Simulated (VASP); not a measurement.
# Sn3GeO8 (C2/m) in VASP: notebook

One crystal, Sn3GeO8, is run at these levels: PBEsol; tasks: band structure.

Everything below comes from runs of VASP 6.6.1. Logs are shortened: lines on timing, memory, paths and dates and some standing lists are left out, and cuts for length are marked.

## (1) The structure

The structure is monoclinic, space group C2/m (No. 12). Conventional cell: a = 9.278 Å, b = 6.270 Å, c = 4.724 Å, α = 90.00°, β = 90.24°, γ = 90.00°. Ge (site symmetry 2/m) has 6 O at 1.92 to 1.94 Å as nearest neighbours. Sn (site symmetry 2/m) is surrounded by 6 O at 2.03 to 2.09 Å. Sn (site symmetry -1) has 6 O at 2.03 to 2.08 Å as nearest neighbours. Around O (site symmetry m) lie 1 Ge at 1.94 Å and 2 Sn at 2.08 Å. Around O (site symmetry m) lie 3 Sn at 2.03 Å. O (site symmetry 1) is surrounded by 1 Ge at 1.92 Å and 2 Sn at 2.08 to 2.09 Å.

The cell comes from a database or a generator and needn't be the stable form of this composition.

## (2) Band structure, PBEsol

Contents of INCAR:

```
SYSTEM = Sn3GeO8
PREC = Accurate
ENCUT = 520
EDIFF = 1E-7
ISMEAR = 0
SIGMA = 0.02
LREAL = .FALSE.
LASPH = .TRUE.
NELM = 100
ALGO = Fast
ISIF = 2
LWAVE = .FALSE.
LCHARG = .FALSE.
GGA = PS
KPAR = 4
```

Contents of KPOINTS:

```
regular mesh
0
G
  3 2 2
  0 0 0
```

Contents of POSCAR:

```
Sn3GeO8                                 
1.0
    4.7236701514      0.0097105275      0.0000000000
    0.0098475948      4.6390547639      3.1352384053
   -0.0098475948     -4.6390547639      3.1352384053
  Ge              Sn              O             
     1     3     8
Direct
     0.5000000000000000    0.0000000000000000    0.5000000000000000
     0.5000000000000000    0.5000000000000000    1.0000000000000000
     0.0000000000000000    0.0000000000000000    1.0000000000000000
     0.0000000000000000    0.5000000000000000    0.5000000000000000
     0.2090340380573113    0.1485776758068091    0.3514223241931907
     0.1714016511737881    0.6416494811752500    0.8583505188247500
     0.8285983488262121    0.3583505188247496    0.1416494811752504
     0.7909659619426889    0.8514223241931910    0.6485776758068090
     0.3201935586526166    0.1351164961325761    0.8302620990001371
     0.3201935586526166    0.6697379009998629    0.3648835038674242
     0.6798064413473837    0.3302620990001371    0.6351164961325763
     0.6798064413473837    0.8648835038674237    0.1697379009998628
```

Contents of KPOINTS_OPT:

```
path GXSRAZGYX1A1TY,ZT
15
line-mode
reciprocal
 0.0000000000  0.0000000000  0.0000000000  G
 0.0000000000  0.3632871463  0.3632871463  X

 0.0000000000  0.3632871463  0.3632871463  X
 0.0000000000  0.0000000000  0.5000000000  S

 0.0000000000  0.0000000000  0.5000000000  S
 0.5000000000  0.0000000000  0.5000000000  R

 0.5000000000  0.0000000000  0.5000000000  R
 0.5000000000  0.3632871463  0.3632871463  A

 0.5000000000  0.3632871463  0.3632871463  A
 0.5000000000  0.0000000000  0.0000000000  Z

 0.5000000000  0.0000000000  0.0000000000  Z
 0.0000000000  0.0000000000  0.0000000000  G

 0.0000000000  0.0000000000  0.0000000000  G
 0.0000000000 -0.5000000000  0.5000000000  Y

 0.0000000000 -0.5000000000  0.5000000000  Y
 0.0000000000 -0.3632871463  0.6367128537  X1

 0.0000000000 -0.3632871463  0.6367128537  X1
 0.5000000000 -0.3632871463  0.6367128537  A1

 0.5000000000 -0.3632871463  0.6367128537  A1
 0.5000000000 -0.5000000000  0.5000000000  T

 0.5000000000 -0.5000000000  0.5000000000  T
 0.0000000000 -0.5000000000  0.5000000000  Y

 0.5000000000  0.0000000000  0.0000000000  Z
 0.5000000000 -0.5000000000  0.5000000000  T
```

Potentials or basis: VASP PAW PBE potentials, release 64 (Ge_d, Sn_d, O).

The run is started by

```
$ cat potpaw_PBE.64/Ge_d/POTCAR potpaw_PBE.64/Sn_d/POTCAR potpaw_PBE.64/O/POTCAR > POTCAR
$ mpirun -np 4 vasp_std > vasp.out
```

OUTCAR:

```text
SYSTEM = Sn3GeO8
   PREC = Accurate
   ENCUT = 520
   EDIFF = 1E-7
   ISMEAR = 0
   LREAL = .FALSE.
   LASPH = .TRUE.
   NELM = 100
   ISIF = 2
   GGA = PS

 ion  position               nearest neighbor table
   1  0.500  0.000  0.500-   9 1.92  10 1.92  11 1.92  12 1.92   8 1.94   5 1.94   2 3.14   2 3.14

   2  0.500  0.500  0.000-   6 2.03   7 2.03   9 2.09  10 2.09  11 2.09  12 2.09   1 3.14   1 3.14
                             3 3.66   4 3.66   3 3.66   4 3.66   3 3.67   4 3.67   4 3.67   3 3.67
   3  0.000  0.000  0.000-   6 2.03   7 2.03   5 2.08   8 2.08   9 2.08  12 2.08   4 3.14   4 3.14
                             2 3.66   2 3.66   2 3.67   2 3.67
   4  0.000  0.500  0.500-   6 2.03   7 2.03   8 2.08   5 2.08  10 2.08  11 2.08   3 3.14   3 3.14
                             2 3.66   2 3.66   2 3.67   2 3.67
   5  0.209  0.149  0.351-   1 1.94   3 2.08   4 2.08
   6  0.171  0.642  0.858-   3 2.03   4 2.03   2 2.03
   7  0.829  0.358  0.142-   3 2.03   4 2.03   2 2.03
   8  0.791  0.851  0.649-   1 1.94   3 2.08   4 2.08
   9  0.320  0.135  0.830-   1 1.92   3 2.08   2 2.09
  10  0.320  0.670  0.365-   1 1.92   4 2.08   2 2.09
  11  0.680  0.330  0.635-   1 1.92   4 2.08   2 2.09
  12  0.680  0.865  0.170-   1 1.92   3 2.08   2 2.09

  LATTYP: Found a base centered monoclinic cell.
 ALAT       =     9.2781304318
 B/A-ratio  =     0.6758340871
 C/A-ratio  =     0.5091198240
 COS(beta)  =    -0.0041784573

  Lattice vectors:

 A1 = (  -0.0098475948,  -4.6390547639,   3.1352384053)
 A2 = (  -0.0098475948,  -4.6390547639,  -3.1352384053)
 A3 = (   4.7236701514,   0.0097105275,   0.0000000000)

Analysis of symmetry for initial positions (statically):
=====================================================================
 Subroutine PRICEL returns:
 Original cell was already a primitive cell.

 Routine SETGRP: Setting up the symmetry group for a
 base centered monoclinic supercell.

 Subroutine GETGRP returns: Found  4 space group operations
 (whereof  2 operations were pure point group operations)
 out of a pool of  4 trial point group operations.

The static configuration has the point symmetry S_2 .
 The point group associated with its full space group is C_2h.

Analysis of symmetry for dynamics (positions and initial velocities):
=====================================================================
 Subroutine PRICEL returns:
 Original cell was already a primitive cell.

 Routine SETGRP: Setting up the symmetry group for a
 base centered monoclinic supercell.

 Subroutine GETGRP returns: Found  4 space group operations
[... 121 lines left out ...]
   EFERMI_NEDOS =   21; number of points for ismear=-14 and -15
   IALGO  =     68    algorithm
   IMIX   =      4    mixing-type and parameters
     AMIX     =   0.40;   BMIX     =  1.00
     AMIX_MAG =   1.60;   BMIX_MAG =  1.00
  volume/ion in A,a.u.               =      11.45        77.27
  Fermi-wavevector in a.u.,A,eV,Ry     =   1.491935  2.819349 30.284819  2.225871
  Thomas-Fermi vector in A             =   2.604527
   LORBIT       =      0    0 simple, 1 ext, 2 COOP (PROOUT), +10 PAW based schemes
   GGA     = PS    functional components
   LHFCALC =     F    Hartree Fock is set to
   AEXX    =    0.0000 exact exchange contribution
   IVDW    =     0    specifies the selected vdW correction
   LEPSILON=     F    determine dielectric tensor
   LRPA    =     F    only Hartree local field effects (RPA)
 non-spin polarized calculation
 RMM-DIIS sequential band-by-band and
 Gauss-broadening in eV      SIGMA  =   0.02
  energy-cutoff  :      520.00
  volume of cell :      137.41
 maximum number of plane-waves:      3735
 NGX is ok and might be reduce to    36
   NGX = 17   NGY = 21   NGZ = 21

 number of electron     103.9999992 magnetization

 Free energy of the ion-electron system (eV)
  ---------------------------------------------------
  ext. energy  EPLUGINS =         0.00000000
  ---------------------------------------------------
  free energy    TOTEN  =       -79.69130748 eV

  energy without entropy =      -79.69130748  energy(sigma->0) =      -79.69130748

 E-fermi :   6.0397     XC(G=0): -11.6506

 val. band max:        5.8596753136   @ k =   0.0000   0.0000   0.0000
 cond. band min:       6.7761998314   @ k =   0.0000   0.0000   0.0000
 fundamental gap:      0.9165245178
 Fermi energy:         6.0396768533

 k-point     1 :       0.0000    0.0000    0.0000
  band No.  band energies     occupation
      1     -18.0478      2.00000
      2     -18.0358      2.00000
      3     -17.8608      2.00000
      4     -17.8363      2.00000
      5     -17.8299      2.00000
      6     -15.5480      2.00000
[... 379 lines left out ...]
     61      16.1776      0.00000
     62      16.8048      0.00000

------------------------ aborting loop because EDIFF is reached ----------------------------------------

  FORCE on cell =-STRESS in cart. coord.  units (eV):
  Direction    XX          YY          ZZ          XY          YZ          ZX
  --------------------------------------------------------------------------------------
  -------------------------------------------------------------------------------------
  Total       -0.7055585     -0.5901307     -0.4820567     -0.0061197      0.0000000      0.0000000
  in kB       -8.2268932     -6.8809917     -5.6208368     -0.0713564      0.0000000      0.0000000
  external PRESSURE =      -6.9095739 kB  Pullay stress =       0.0000000 kB

 VOLUME and BASIS-vectors are now :
 -----------------------------------------------------------------------------
  energy-cutoff  :      520.00
  volume of cell :      137.41
      direct lattice vectors                 reciprocal lattice vectors
     4.723670151  0.009710527  0.000000000     0.211700718 -0.000449390  0.000000000
     0.009847595  4.639054764  3.135238405    -0.000221567  0.107781048  0.159477505
    -0.009847595 -4.639054764  3.135238405     0.000221567 -0.107781048  0.159477505

 POSITION                                       TOTAL-FORCE (eV/Angst)
 -----------------------------------------------------------------------------------
      2.35691     -2.31467      1.56762         0.000000      0.000000      0.000000
      2.36676      2.32438      1.56762         0.000000      0.000000      0.000000
      0.00000      0.00000      0.00000         0.000000      0.000000      0.000000
      0.00000      0.00000      3.13524         0.000000      0.000000      0.000000
      0.98541     -0.93898      1.56762         0.008128     -0.006678      0.000000
      0.80751     -1.00362      4.70286         0.000273     -0.003270      0.000000
      3.91616      1.01333      1.56762        -0.000273      0.003270      0.000000
      3.73826      0.94869      4.70286        -0.008128      0.006678      0.000000
      1.50564     -3.22171      3.02669         0.004485     -0.004287      0.001209
      1.51549      1.41735      3.24378         0.004485     -0.004287     -0.001209
      3.20818     -1.40763      3.02669        -0.004485      0.004287      0.001209
      3.21803      3.23142      3.24378        -0.004485      0.004287     -0.001209
 -----------------------------------------------------------------------------------
    total drift:                               -0.000000     -0.000000      0.000000

  FREE ENERGIE OF THE ION-ELECTRON SYSTEM (eV)
  ---------------------------------------------------
  free  energy   TOTEN  =       -79.6913074755 eV

  energy  without entropy=      -79.6913074755  energy(sigma->0) =      -79.69130748
```

stdout:

```text
POSCAR found type information on POSCAR GeSnO
 POSCAR found :  3 types and      12 ions
 scaLAPACK will be used
 -----------------------------------------------------------------------------
|                                                                             |
|                                                                             |
|     You enforced a specific xc type in the INCAR file but a different       |
|     I HOPE YOU KNOW WHAT YOU ARE DOING!                                     |
|                                                                             |
 -----------------------------------------------------------------------------

 LDA part: xc-table for (Slater+PW92), standard interpolation
 POSCAR, INCAR and KPOINTS ok, starting setup
 FFT: planning ... GRIDC
 FFT: planning ... GRID_SOFT
 FFT: planning ... GRID
 WAVECAR not read
 entering main loop
 num prob  num prob  num prob  num prob RMM:  31    -0.796913038723E+02   -0.25085E-05   -0.89654E-07   846   0.310E-03    0.349E-01
 num prob  num prob  num prob  num prob  num prob  num prob  num prob  num prob RMM:  32    -0.796913075678E+02   -0.36955E-05   -0.38289E-07   797   0.332E-03    0.350E-01
 num prob  num prob  num prob RMM:  33    -0.796913074755E+02    0.92316E-07   -0.76996E-07   896   0.367E-03
 Start KPOINTS_OPT (optional k-point list driver)
k-point batch [1-6\180]
k-point batch [7-12\180]
k-point batch [13-18\180]
k-point batch [19-24\180]
k-point batch [25-30\180]
k-point batch [31-36\180]
[... 22 lines left out ...]
k-point batch [169-174\180]
k-point batch [175-180\180]
```

Wall time 6.7 min (4 MPI ranks of Intel Xeon Platinum 8375C at 2.90GHz (Ice Lake), shared host); peak memory 0.28 GiB.

What came out:

```yaml
Free_energy: -79.6913 eV
Pressure: -0.7 GPa
Largest_force: 0.011 eV/Å
Band_gap_on_the_k_mesh: 0.92 eV, direct
Band_gap_along_the_path: 0.92 eV, direct
```

Forces on the atoms (eV/Å):
```
Ge   0.000  0.000  0.000
Sn   0.000  0.000  0.000
Sn   0.000  0.000  0.000
Sn   0.000  0.000  0.000
O    0.008 -0.007  0.000
O    0.000 -0.003  0.000
O    0.000  0.003  0.000
O   -0.008  0.007  0.000
O    0.004 -0.004  0.001
O    0.004 -0.004 -0.001
O   -0.004  0.004  0.001
O   -0.004  0.004 -0.001
```

Stress tensor (GPa, compression positive):
```
-0.82 -0.01  0.00
-0.01 -0.69  0.00
 0.00  0.00 -0.56
```

Levels at the corners of the path, in eV from the valence-band top:
```
point  band 50  band 51  band 52  band 53  band 54  band 55
    Γ    -0.75    -0.71     0.00     0.92     5.49     5.59
    X    -1.10    -0.68    -0.58     4.37     4.58     4.80
    X    -1.10    -0.68    -0.58     4.37     4.58     4.80
    S    -0.90    -0.65    -0.38     3.96     4.02     6.12
    S    -0.90    -0.65    -0.38     3.96     4.02     6.12
    R    -0.89    -0.71    -0.66     4.77     4.99     5.05
    R    -0.89    -0.71    -0.66     4.77     4.99     5.05
    A    -1.02    -0.80    -0.74     4.49     4.76     5.73
    A    -1.02    -0.80    -0.74     4.49     4.76     5.73
    Z    -0.79    -0.68    -0.60     4.05     4.25     4.32
    Z    -0.79    -0.68    -0.60     4.05     4.25     4.32
    Γ    -0.75    -0.71     0.00     0.92     5.49     5.59
    Γ    -0.75    -0.71     0.00     0.92     5.49     5.59
    Y    -1.24    -0.62    -0.58     3.91     4.19     5.75
    Y    -1.24    -0.62    -0.58     3.91     4.19     5.75
   X1    -1.10    -0.68    -0.58     4.37     4.58     4.80
   X1    -1.10    -0.68    -0.58     4.37     4.58     4.80
   A1    -1.02    -0.80    -0.74     4.49     4.76     5.73
   A1    -1.02    -0.80    -0.74     4.49     4.76     5.73
    T    -1.17    -0.72    -0.68     4.24     4.59     6.04
    T    -1.17    -0.72    -0.68     4.24     4.59     6.04
    Y    -1.24    -0.62    -0.58     3.91     4.19     5.75
    Z    -0.79    -0.68    -0.60     4.05     4.25     4.32
    T    -1.17    -0.72    -0.68     4.24     4.59     6.04
```

Caveat: the k mesh is coarse (spacing up to 0.60 Å⁻¹), so the values aren't converged; the PAW data sets were made with another functional, which shifts forces and pressure a little; spin-orbit coupling is left out, which moves the levels of the heavy elements. A hybrid or GW would open this gap; PBEsol tends to underestimate it.

## (3) Band structure, PBEsol

This run uses another cell than the first one, of 11.39 Å³/atom, 0.995 times its volume.

Contents of INCAR:

```
SYSTEM = Sn3GeO8
PREC = Accurate
ENCUT = 520
EDIFF = 1E-6
ISMEAR = 0
SIGMA = 0.02
LREAL = .FALSE.
LASPH = .TRUE.
NELM = 60
ALGO = Normal
ISIF = 2
LWAVE = .FALSE.
LCHARG = .FALSE.
GGA = PS
KPAR = 4
```

Contents of KPOINTS:

```
Automatic mesh
0
G
  7 7 7
  0 0 0
```

Contents of POSCAR:

```
Sn3GeO8
1.0
    4.6649875200      0.0000000000      0.0000000000
    0.0000000000      4.6649875200      3.1402975500
    0.0000000000     -4.6649875200      3.1402975500
Ge Sn O
1 3 8
Direct
    0.5000000000      0.0000000000      0.5000000000
    0.5000000000      0.5000000000      0.0000000000
    0.0000000000      0.0000000000      0.0000000000
    0.0000000000      0.5000000000      0.5000000000
    0.1940277000      0.1529861500      0.3470138500
    0.1940277000      0.6529861500      0.8470138500
    0.8059723000      0.3470138500      0.1529861500
    0.8059723000      0.8470138500      0.6529861500
    0.3059723000      0.1529861500      0.8470138500
    0.3059723000      0.6529861500      0.3470138500
    0.6940277000      0.3470138500      0.6529861500
    0.6940277000      0.8470138500      0.1529861500
```

KPOINTS_OPT is that of step 2.

Potentials or basis: VASP PAW PBE potentials, release 64 (Ge_d, Sn_d, O).

The run is started by

```
$ cat potpaw_PBE.64/Ge_d/POTCAR potpaw_PBE.64/Sn_d/POTCAR potpaw_PBE.64/O/POTCAR > POTCAR
$ mpirun -np 4 vasp_std > vasp.out
```

Run time: 3.9 min. Hardware: 4 MPI ranks of Intel Xeon 6975P-C (Granite Rapids), shared host; peak memory 1.1 GiB.

The run converged. Its results:

```
Free energy             : -79.0551 eV
Pressure                : 4.5 GPa
Largest force           : 2.418 eV/Å
Band gap on the k mesh  : 0.93 eV, direct
Band gap along the path : 0.93 eV, direct
```

Forces in eV/Å, atoms in the order of the input:
```
Ge   0.000  0.000  0.000
Sn   0.000  0.000  0.000
Sn   0.000  0.000  0.000
Sn   0.000  0.000  0.000
O    1.767 -1.651  0.000
O   -0.008 -0.114  0.000
O    0.008  0.114  0.000
O   -1.767  1.651  0.000
O    0.810  0.809 -1.680
O    0.810  0.809  1.680
O   -0.810 -0.809 -1.680
O   -0.810 -0.809  1.680
```

Stress tensor (GPa, compression positive):
```
4.43 2.46 0.00
2.46 4.39 0.00
0.00 0.00 4.61
```

Levels at the corners of the path, in eV from the valence-band top:
| point | band 49 | band 50 | band 51 | band 52 | band 53 | band 54 | band 55 | band 56 |
| --- | --- | --- | --- | --- | --- | --- | --- | --- |
| Γ | -0.81 | -0.77 | -0.71 | 0.00 | 0.93 | 5.04 | 5.77 | 6.45 |
| X | -1.14 | -1.07 | -0.79 | -0.70 | 3.48 | 5.15 | 5.38 | 6.93 |
| X | -1.14 | -1.07 | -0.79 | -0.70 | 3.48 | 5.15 | 5.38 | 6.93 |
| S | -0.91 | -0.86 | -0.57 | -0.54 | 3.26 | 4.61 | 6.23 | 7.06 |
| S | -0.91 | -0.86 | -0.57 | -0.54 | 3.26 | 4.61 | 6.23 | 7.06 |
| R | -0.87 | -0.79 | -0.78 | -0.71 | 3.54 | 5.54 | 5.69 | 5.73 |
| R | -0.87 | -0.79 | -0.78 | -0.71 | 3.54 | 5.54 | 5.69 | 5.73 |
| A | -1.01 | -0.95 | -0.91 | -0.83 | 3.62 | 5.34 | 6.13 | 6.51 |
| A | -1.01 | -0.95 | -0.91 | -0.83 | 3.62 | 5.34 | 6.13 | 6.51 |
| Z | -0.94 | -0.85 | -0.72 | -0.60 | 2.92 | 4.69 | 4.96 | 5.12 |
| Z | -0.94 | -0.85 | -0.72 | -0.60 | 2.92 | 4.69 | 4.96 | 5.12 |
| Γ | -0.81 | -0.77 | -0.71 | 0.00 | 0.93 | 5.04 | 5.77 | 6.45 |
| Γ | -0.81 | -0.77 | -0.71 | 0.00 | 0.93 | 5.04 | 5.77 | 6.45 |
| Y | -1.35 | -1.18 | -0.73 | -0.61 | 3.31 | 4.69 | 5.81 | 6.64 |
| Y | -1.35 | -1.18 | -0.73 | -0.61 | 3.31 | 4.69 | 5.81 | 6.64 |
| X1 | -1.14 | -1.07 | -0.79 | -0.70 | 3.48 | 5.15 | 5.38 | 6.93 |
| X1 | -1.14 | -1.07 | -0.79 | -0.70 | 3.48 | 5.15 | 5.38 | 6.93 |
| A1 | -1.01 | -0.95 | -0.91 | -0.83 | 3.62 | 5.34 | 6.13 | 6.51 |
| A1 | -1.01 | -0.95 | -0.91 | -0.83 | 3.62 | 5.34 | 6.13 | 6.51 |
| T | -1.02 | -0.97 | -0.87 | -0.72 | 3.53 | 5.18 | 6.24 | 6.89 |
| T | -1.02 | -0.97 | -0.87 | -0.72 | 3.53 | 5.18 | 6.24 | 6.89 |
| Y | -1.35 | -1.18 | -0.73 | -0.61 | 3.31 | 4.69 | 5.81 | 6.64 |
| Z | -0.94 | -0.85 | -0.72 | -0.60 | 2.92 | 4.69 | 4.96 | 5.12 |
| T | -1.02 | -0.97 | -0.87 | -0.72 | 3.53 | 5.18 | 6.24 | 6.89 |

Caveat: the PAW data sets were made with another functional, which shifts forces and pressure a little; spin-orbit coupling is left out, which moves the levels of the heavy elements. PBEsol gaps usually lie below the measured ones, often by a third to a half.
